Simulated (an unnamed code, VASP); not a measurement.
# PdSO in VASP and in the unnamed code

```
Pd O S
1.0
     3.85819    0.00000    0.00000
    -1.92910    3.34129    0.00000
     0.00000    0.00000   29.56388
Pd O S
1 1 1
Direct
  0.33333 0.66667 0.30204
  0.66667 0.33333 0.33281
  0.66667 0.33333 0.27842
```

Alike in both runs: task single point; functional PBE; k mesh 12 × 12 × 1; occupations fermi-dirac, width 0.02 eV; no spin polarisation.

|  | VASP | unnamed code |
| --- | --- | --- |
| version | VASP 6.6.1 | unnamed code |
| potentials or method | VASP PAW PBE potentials, release 64 (Pd, O, S) | plane waves, PAW |
| plane-wave cutoff (eV) | 520 | 420 |
| valence electrons in the cell | 22 | 30 |

|  | VASP | unnamed code | unnamed code less VASP |
| --- | --- | --- | --- |
| rms of the force components (eV/Å) | 0.241 | 0.268 | +0.0263 |

Atom by atom the forces differ by 0.029 eV/Å (rms over components). The functional is the same, so the differences come from potentials, cutoffs and numerics. The two sets of potentials don't hold the same shells in valence.

How long it took:

- unnamed code: 10 s of wall time on 2 threads of an Arm Neoverse V1, started by `dft run input.yaml --threads 2 --pin off --max-ram 2764MiB --backend cpu --events-out ev --progress --plain --runs-dir out`.

Each run was timed once on a shared host, so it is rough. A run may also have computed things that aren't shown. The unnamed code was a development build.
